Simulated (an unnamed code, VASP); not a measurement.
**K3C: VASP beside the unnamed code**

The input INCAR:

```
SYSTEM = K3C
PREC = Accurate
ENCUT = 600
EDIFF = 1E-6
ISMEAR = 0
SIGMA = 0.1
LREAL = .FALSE.
LASPH = .TRUE.
NELM = 100
ALGO = Normal
ISIF = 3
LWAVE = .FALSE.
LCHARG = .FALSE.
GGA = PE
IBRION = 2
NSW = 90
EDIFFG = -0.04
```

File KPOINTS:

```
regular mesh
0
G
  4 4 4
  0 0 0
```

POSCAR

```
K3C
1.0
    4.6527693200      0.0000000000      0.0000000000
    0.0000000000      4.6527693200      0.0000000000
    0.0000000000      0.0000000000      4.6527693200
K C
3 1
Direct
    0.0000000000      0.5000000000      0.5000000000
    0.5000000000      0.0000000000      0.5000000000
    0.5000000000      0.5000000000      0.0000000000
    0.0000000000      0.0000000000      0.0000000000
```

Input for the unnamed code:

```yaml
crystal:
  lattice:
    - [4.65276932, 0.0, 0.0]
    - [0.0, 4.65276932, 0.0]
    - [0.0, 0.0, 4.65276932]
  atoms:
    - { symbol: K, position: [0.0, 0.5, 0.5] }
    - { symbol: K, position: [0.5, 0.0, 0.5] }
    - { symbol: K, position: [0.5, 0.5, 0.0] }
    - { symbol: C, position: [0.0, 0.0, 0.0] }
basis:
  ecutwfc: 420
kpoints:
  mp_grid: { grid: [4, 4, 4] }
hamiltonian:
  xc: pbe
scf:
  occupations: { method: gaussian, width: 0.1 }
  lower_state_search: "off"
output:
  forces: true
  stress: true
  eigenvalues: true
relax:
  adjacent_minimum: "off"
  f_tol: 0.04
  max_steps: 70
  cell: { stress_tol: 0.4 }
```

Change from the starting cell: species swapped into the LuTl3 type (Pm-3m, No. 221).

Alike in both runs: task relaxation of cell and atoms; functional PBE; k mesh 4 × 4 × 4; occupations gaussian, width 0.1 eV; no spin polarisation.

```csv
,VASP,unnamed code
version,VASP 6.6.1,unnamed code
potentials or method,"VASP PAW PBE potentials, release 64 (K_sv, C)","scalar-relativistic, plane waves, PAW"
plane-wave cutoff (eV),600,420
valence electrons in the cell,31,31
```

The unnamed code gave:

| Item | Value |
| --- | --- |
| gap on the k mesh at the Fermi level, each at its own relaxed structure (eV) | none |
| relaxed volume (Å³/atom) | 33.26 |
| relaxed cell length with the largest relative difference (Å) | 5.105 |
| energy change over the relaxation (meV/atom) | -87 |

Question: Which values does VASP return?

Answer: gap on the k mesh at the Fermi level, each at its own relaxed structure (eV): none; relaxed volume (Å³/atom): 33.46; relaxed cell length with the largest relative difference (Å): 5.115; energy change over the relaxation (meV/atom): -89.

A gap of «none» marks a metal or a gap that the smearing closes.

Caveats: the volume moved by over 15 % (VASP).

Run times:

|  | VASP | unnamed code |
| --- | --- | --- |
| wall time | not given | 9.6 s |
| run on | 1 core | 1 thread |
| processor | Intel Xeon Platinum 8488C (Sapphire Rapids) | Arm Neoverse V1 |
| launch command | `mpirun -np 1 vasp_std > vasp.out` | `dft run input.yaml --threads 1 --pin off --max-ram 2048MiB --backend cpu --events-out ev --progress --plain --runs-dir out` |

Each time is that of a single run on a shared host, so it is rough. The unnamed code's time covers its whole relaxation, of 6 steps. The unnamed code was a development build. These times show the scale of the cost.
